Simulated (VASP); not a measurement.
# Nb(111): what the settings do to the work function, part 2 of 5

Wanted: the error that each setting leaves in the work function or ionisation potential of Nb(111).

VASP 6.6.1, plane waves and PAW; the level of theory is named at each step.

So far, highest filled level below the vacuum (eV): step 2 (the base run) 3.37.

## (3) Another mesh, mesh points along a 3, k-mesh 3×3×1

Level of this step: PBE; plane waves and PAW (Nb_pv) (VASP).

The mesh decides how well the Fermi level or the band edge is found.

Contents of INCAR:

```
SYSTEM = Nb
PREC = Normal
ENCUT = 350
EDIFF = 1E-06
NELM = 120
ISMEAR = 1
SIGMA = 0.1
LREAL = .FALSE.
ALGO = Normal
GGA = PE
NBANDS = 75
LORBIT = 11
LWAVE = .FALSE.
LCHARG = .FALSE.
NCORE = 4
IDIPOL = 3
LDIPOL = .TRUE.
DIPOL = 0.5 0.5 0.5
LVHAR = .TRUE.
LVACPOTAV = .TRUE.
```

Contents of POSCAR:

```
Nb
1.0
    4.6669047558      0.0000000000      0.0000000000
    2.3334523779      4.0416580756      0.0000000000
    0.0000000000      0.0000000000     27.5262794416
Nb
11
Direct
    0.6666666667      0.6666666667      0.3269602788
    0.0000000000      0.0000000000      0.3615682230
    0.3333333333      0.3333333333      0.3961761673
    0.6666666667      0.6666666667      0.4307841115
    0.0000000000      0.0000000000      0.4653920558
    0.3333333333      0.3333333333      0.5000000000
    0.6666666667      0.6666666667      0.5346079442
    0.0000000000      0.0000000000      0.5692158885
    0.3333333333      0.3333333333      0.6038238327
    0.6666666667      0.6666666667      0.6384317770
    0.0000000000      0.0000000000      0.6730397212
```

Contents of KPOINTS:

```
Automatic mesh
0
Gamma
3 3 1
0 0 0
```

The projector-augmented-wave data sets are Nb_pv (PBE family, release 64).

The run is started by

```
mpirun -np 4 vasp_std
```

Log:

```text
[banner, memory and clock lines left out]
running    4 mpi-ranks, on    1 nodes
 distrk:  each k-point on    4 cores,    1 groups
 distr:  one band on    4 cores,    1 groups

 POSCAR found type information on POSCAR Nb
 POSCAR found :  1 types and      11 ions
 LDA part: xc-table for (Slater+PW92), standard interpolation
 POSCAR, INCAR and KPOINTS ok, starting setup
 FFT: planning ... GRIDC
 FFT: planning ... GRID_SOFT
 FFT: planning ... GRID
 WAVECAR not read
 entering main loop
       N       E                     dE             d eps       ncg     rms          rms(c)
DAV:   1     0.119030450541E+04    0.11903E+04   -0.53407E+04   602   0.111E+03
DAV:   2    -0.171710086552E+02   -0.12075E+04   -0.11691E+04   483   0.618E+02
DAV:   3    -0.110546155562E+03   -0.93375E+02   -0.88436E+02   700   0.141E+02
DAV:   4    -0.117377858759E+03   -0.68317E+01   -0.65914E+01   668   0.398E+01
DAV:   5    -0.117841632377E+03   -0.46377E+00   -0.45829E+00   756   0.850E+00    0.543E+01
DAV:   6    -0.153220010954E+03   -0.35378E+02   -0.27055E+02   708   0.768E+01    0.353E+01
DAV:   7    -0.148736878406E+03    0.44831E+01   -0.73003E+02   708   0.104E+02    0.229E+01
DAV:   8    -0.111405091536E+03    0.37332E+02   -0.16844E+02   740   0.511E+01    0.200E+01
DAV:   9    -0.109216072859E+03    0.21890E+01   -0.19362E+01   668   0.247E+01    0.162E+01
DAV:  10    -0.106856429387E+03    0.23596E+01   -0.58229E+00   724   0.904E+00    0.120E+01
DAV:  11    -0.106476682224E+03    0.37975E+00   -0.44520E-01   668   0.461E+00    0.106E+01
DAV:  12    -0.106193460535E+03    0.28322E+00   -0.13620E-01   700   0.224E+00    0.935E+00
DAV:  13    -0.105342549611E+03    0.85091E+00   -0.58397E-01   700   0.444E+00    0.613E+00
DAV:  14    -0.104915547767E+03    0.42700E+00   -0.74925E-01   676   0.420E+00    0.201E+00
DAV:  15    -0.104922367172E+03   -0.68194E-02   -0.93158E-02   660   0.190E+00    0.160E+00
DAV:  16    -0.104905356093E+03    0.17011E-01   -0.15790E-02   676   0.678E-01    0.105E+00
DAV:  17    -0.104895616533E+03    0.97396E-02   -0.39196E-02   692   0.120E+00    0.301E-01
DAV:  18    -0.104899681455E+03   -0.40649E-02   -0.19258E-02   700   0.768E-01    0.388E-01
DAV:  19    -0.104896471308E+03    0.32101E-02   -0.61545E-03   676   0.442E-01    0.167E-01
DAV:  20    -0.104896672865E+03   -0.20156E-03   -0.10396E-03   620   0.197E-01    0.124E-01
DAV:  21    -0.104896822786E+03   -0.14992E-03   -0.87122E-04   676   0.130E-01    0.615E-02
DAV:  22    -0.104897162617E+03   -0.33983E-03   -0.21304E-04   700   0.817E-02    0.483E-02
DAV:  23    -0.104897739626E+03   -0.57701E-03   -0.84542E-04   636   0.153E-01    0.747E-02
DAV:  24    -0.104897741481E+03   -0.18547E-05   -0.31300E-04   644   0.941E-02    0.191E-02
DAV:  25    -0.104897987685E+03   -0.24620E-03   -0.80857E-05   612   0.409E-02    0.142E-02
DAV:  26    -0.104898075834E+03   -0.88149E-04   -0.17744E-05   556   0.280E-02    0.130E-02
DAV:  27    -0.104898099985E+03   -0.24151E-04   -0.30210E-06   404   0.105E-02    0.134E-02
DAV:  28    -0.104898148753E+03   -0.48768E-04   -0.67079E-06   444   0.140E-02    0.692E-03
DAV:  29    -0.104898167449E+03   -0.18697E-04   -0.17994E-06   412   0.635E-03    0.408E-03
DAV:  30    -0.104898183291E+03   -0.15841E-04   -0.18737E-06   396   0.486E-03    0.354E-03
DAV:  31    -0.104898192268E+03   -0.89766E-05   -0.46790E-07   372   0.485E-03    0.205E-03
DAV:  32    -0.104898201573E+03   -0.93058E-05   -0.96584E-07   364   0.397E-03    0.231E-03
DAV:  33    -0.104898206050E+03   -0.44766E-05   -0.63619E-07   364   0.413E-03    0.344E-03
DAV:  34    -0.104898208838E+03   -0.27885E-05   -0.25404E-07   332   0.396E-03    0.270E-03
DAV:  35    -0.104898212385E+03   -0.35460E-05   -0.18519E-07   332   0.202E-03    0.219E-03
DAV:  36    -0.104898214007E+03   -0.16230E-05   -0.86512E-08   340   0.185E-03    0.163E-03
DAV:  37    -0.104898217750E+03   -0.37421E-05   -0.28493E-07   340   0.231E-03    0.128E-03
DAV:  38    -0.104898220163E+03   -0.24135E-05   -0.22406E-07   356   0.191E-03    0.103E-03
DAV:  39    -0.104898220247E+03   -0.84181E-07   -0.82346E-08   324   0.155E-03
 [... a notice as in an earlier step ...]

   1 F= -.10489822E+03 E0= -.10488991E+03  d E =-.249352E-01
```

It took 21 s on 4 MPI ranks of Intel Xeon 6975P-C (Granite Rapids), shared host; peak memory 0.59 GiB; 76 s of CPU time.

OUTCAR, selected parts (step 3):

```text
 Found      3 irreducible k-points:

   k-points           NKPTS =      3   k-points in BZ     NKDIM =      3   number of bands    NBANDS=     75

   NELECT =     121.0000    total number of electrons

 E-fermi :   0.0198

 k-point     1 :       0.0000    0.0000    0.0000
  band No.  band energies     occupation
    ...
     58      -0.6032      2.00000
     59      -0.4512      2.00000
     60      -0.4512      2.00000
     61      -0.3255      2.00001
     62      -0.3255      2.00001
     63       0.0971      0.03461
     64       0.1004      0.01725
     65       0.1004      0.01725
     66       0.1419     -0.07091
     67       1.0406     -0.00000
    ...

 k-point     2 :       0.3333    0.0000    0.0000
  band No.  band energies     occupation
    ...
     56      -0.4152      2.00000
     57      -0.3778      2.00000
     58      -0.3370      2.00001
     59      -0.2773      2.00022
     60      -0.0282      1.71859
     61       0.2135     -0.01952
     62       0.2271     -0.01258
     63       0.4736     -0.00000
     64       0.5652     -0.00000
     65       0.6577     -0.00000
    ...

  Total       -5.7052992     -5.7052992     -6.4841201     -0.0000000     -0.0000000      0.0000000
  in kB      -17.6056873    -17.6056873    -20.0090104     -0.0000000     -0.0000000      0.0000000
  external PRESSURE =     -18.4067950 kB  Pullay stress =       0.0000000 kB

 POSITION                                       TOTAL-FORCE (eV/Angst)
 -----------------------------------------------------------------------------------
      4.66690      2.69444      9.00000         0.000000      0.000000      1.488620
      0.00000      0.00000      9.95263         0.000000      0.000000      0.052745
      2.33345      1.34722     10.90526        -0.000000      0.000000     -1.058163
      4.66690      2.69444     11.85788         0.000000     -0.000000     -0.344878
      0.00000      0.00000     12.81051         0.000000     -0.000000     -0.532246
      2.33345      1.34722     13.76314         0.000000     -0.000000     -0.000000
      4.66690      2.69444     14.71577        -0.000000     -0.000000      0.532246
      0.00000      0.00000     15.66840        -0.000000     -0.000000      0.344878
      2.33345      1.34722     16.62102         0.000000     -0.000000      1.058163
      4.66690      2.69444     17.57365        -0.000000     -0.000000     -0.052745
      0.00000      0.00000     18.52628        -0.000000     -0.000000     -1.488620
 -----------------------------------------------------------------------------------
    total drift:                               -0.000000     -0.000000     -0.000000

  FREE ENERGIE OF THE ION-ELECTRON SYSTEM (eV)
  ---------------------------------------------------
  free  energy   TOTEN  =      -104.8982202473 eV

  energy  without entropy=     -104.8732850816  energy(sigma->0) =     -104.88990853

 vacuum level on the upper side and lower side of the slab         3.225         3.225

 total charge
# of ion       s       p       d       tot
------------------------------------------
    1        0.376   6.087   3.038   9.501
    2        0.428   6.210   3.126   9.764
    3        0.412   6.281   3.032   9.725
    4        0.414   6.323   3.087   9.825
    5        0.424   6.304   3.113   9.841
    6        0.431   6.314   3.084   9.830
    7        0.424   6.304   3.113   9.841
    8        0.414   6.323   3.087   9.825
    9        0.412   6.281   3.032   9.725
   10        0.428   6.210   3.126   9.764
   11        0.376   6.087   3.038   9.501
--------------------------------------------------
tot          4.541  68.723  33.875 107.139

[... 8 parts as in an earlier step ...]

[... 3 further parts left out ...]
```

Numbers from this step:

| Quantity | Value |
| --- | --- |
| electronic cycles | 39 |
| free energy (TOTEN) | -104.8982 eV |
| energy at zero smearing | -104.8899 eV |
| Fermi energy | 0.0198 eV |
| vacuum levels | 3.225, 3.225 eV |
| work functions of the upper and lower face | 3.205, 3.205 eV |
| highest filled level below the vacuum | 3.205 eV |

Force by atom:

| atom | x (eV/Å) | y (eV/Å) | z (eV/Å) | size |
| --- | --- | --- | --- | --- |
| Nb1 | 0.00 | 0.00 | 1.49 | 1.49 |
| Nb2 | 0.00 | 0.00 | 0.05 | 0.05 |
| Nb3 | 0.00 | 0.00 | -1.06 | 1.06 |
| Nb4 | 0.00 | 0.00 | -0.34 | 0.34 |
| Nb5 | 0.00 | 0.00 | -0.53 | 0.53 |
| Nb6 | 0.00 | 0.00 | 0.00 | 0.00 |
| Nb7 | 0.00 | 0.00 | 0.53 | 0.53 |
| Nb8 | 0.00 | 0.00 | 0.34 | 0.34 |
| Nb9 | 0.00 | 0.00 | 1.06 | 1.06 |
| Nb10 | 0.00 | 0.00 | -0.05 | 0.05 |
| Nb11 | 0.00 | 0.00 | -1.49 | 1.49 |

Against the base run its depth below the vacuum changes by -0.16 eV and the energy by -7.5 meV an atom.

## (4) Another mesh, mesh points along a 3, k-mesh 3×3×1 (run 2)

INCAR is that of step 3.

POSCAR is that of step 3.

KPOINTS is that of step 3.

The run is started by

```
mpirun -np 4 vasp_std
```

Log:

```text
[... set-up lines as in an earlier step ...]
 entering main loop
       N       E                     dE             d eps       ncg     rms          rms(c)
[... 39 cycles as in an earlier step ...]
 [... a notice as in an earlier step ...]

   1 F= -.10489822E+03 E0= -.10488991E+03  d E =-.249352E-01
```

Run time: 23 s. Hardware: 4 MPI ranks; peak memory 0.59 GiB; 83 s of CPU time.

Parts of OUTCAR (step 4):

```text
[... 6 parts as in an earlier step ...]

[... 1 further part left out ...]
[key lines of the parts left out:]
E-fermi :   0.0198
```

Against the base run its depth below the vacuum changes by -0.16 eV and the energy by -7.5 meV an atom.

## (5) Another mesh, mesh points along a 9, k-mesh 9×9×1

INCAR, as its differences from that of step 4:

```diff
@@ -14,3 +14,3 @@
 LCHARG = .FALSE.
-NCORE = 4
+KPAR = 4
 IDIPOL = 3
```

POSCAR is that of step 4.

Contents of KPOINTS:

```
Automatic mesh
0
Gamma
9 9 1
0 0 0
```

The run is started by

```
mpirun -np 4 vasp_std
```

Log:

```text
[... set-up lines as in an earlier step ...]
 entering main loop
       N       E                     dE             d eps       ncg     rms          rms(c)
DAV:   1     0.119351815521E+04    0.11935E+04   -0.53315E+04  2360   0.111E+03
DAV:   2    -0.187482153702E+02   -0.12123E+04   -0.11715E+04  1961   0.620E+02
DAV:   3    -0.110924383230E+03   -0.92176E+02   -0.87555E+02  2864   0.140E+02
DAV:   4    -0.117650748915E+03   -0.67264E+01   -0.64955E+01  2672   0.383E+01
[...]
DAV:  36    -0.104832706513E+03   -0.23292E-05   -0.20015E-07  1392   0.186E-03    0.132E-03
DAV:  37    -0.104832707531E+03   -0.10179E-05   -0.11055E-07  1344   0.180E-03    0.122E-03
DAV:  38    -0.104832707912E+03   -0.38097E-06   -0.83829E-08  1208   0.118E-03
 [... a notice as in an earlier step ...]

   1 F= -.10483271E+03 E0= -.10483366E+03  d E =0.284504E-02
```

Elapsed: 77 s, on 4 MPI ranks; peak memory 1.4 GiB; 5 min of CPU time.

Parts of OUTCAR (step 5):

```text
  Total       -5.8030037     -5.8030037     -6.0414824      0.0000000      0.0000000      0.0000000
  in kB      -17.9071887    -17.9071887    -18.6430976      0.0000000      0.0000000      0.0000000
  external PRESSURE =     -18.1524916 kB  Pullay stress =       0.0000000 kB

 POSITION                                       TOTAL-FORCE (eV/Angst)
 -----------------------------------------------------------------------------------
      4.66690      2.69444      9.00000        -0.000000     -0.000000      1.558250
      0.00000      0.00000      9.95263        -0.000000     -0.000000      0.049345
      2.33345      1.34722     10.90526         0.000000     -0.000000     -1.162839
      4.66690      2.69444     11.85788        -0.000000     -0.000000     -0.481691
      0.00000      0.00000     12.81051        -0.000000     -0.000000     -0.504808
      2.33345      1.34722     13.76314        -0.000000      0.000000      0.000000
      4.66690      2.69444     14.71577        -0.000000     -0.000000      0.504808
      0.00000      0.00000     15.66840         0.000000      0.000000      0.481691
      2.33345      1.34722     16.62102        -0.000000      0.000000      1.162839
      4.66690      2.69444     17.57365         0.000000      0.000000     -0.049345
      0.00000      0.00000     18.52628         0.000000     -0.000000     -1.558250
 -----------------------------------------------------------------------------------
    total drift:                               -0.000000     -0.000000     -0.000000

  FREE ENERGIE OF THE ION-ELECTRON SYSTEM (eV)
  ---------------------------------------------------
  free  energy   TOTEN  =      -104.8327079123 eV

  energy  without entropy=     -104.8355529567  energy(sigma->0) =     -104.83365626

[... 1 part as in an earlier step ...]

[... 2 further parts left out ...]
[key lines of the parts left out:]
E-fermi :  -0.1248
```

Against the base run its depth below the vacuum changes by +0.03 eV and the energy by -2.4 meV an atom.

## (6) The series together

Times are for 4 MPI ranks of Intel Xeon 6975P-C (Granite Rapids), shared host. The series side by side:

| no. | mesh points along a | highest filled level below the vacuum (eV) | energy at zero smearing less the lowest (eV) | time | memory (GiB) |
| --- | --- | --- | --- | --- | --- |
| 1 | 3 | 3.205 | 0 | 21 s | 0.59 |
| 2 | 3 | 3.205 | 0 | 23 s | 0.59 |
| 3 | 9 | 3.394 | 0.05625 | 77 s | 1.4 |

[end of part 2 of 5]

[Lines on the potential files, build, host, timing and source positions are cut from VASP's logs without a mark.]

[Logs are printed without paths, hosts, clocks, repeated set-up lines and the standing remarks that a program may print on its own settings, such as how far it seeks lower states.]

[Hosts, paths, dates, database ids (printed as entryN), source tags and the programs' standing remarks are cut or masked in the printed files.]

[Runs that stopped without an error message from VASP are left out.]

[In band tables of VASP the shares of atoms and orbitals are scaled to a sum of 1 inside the atoms' spheres.]
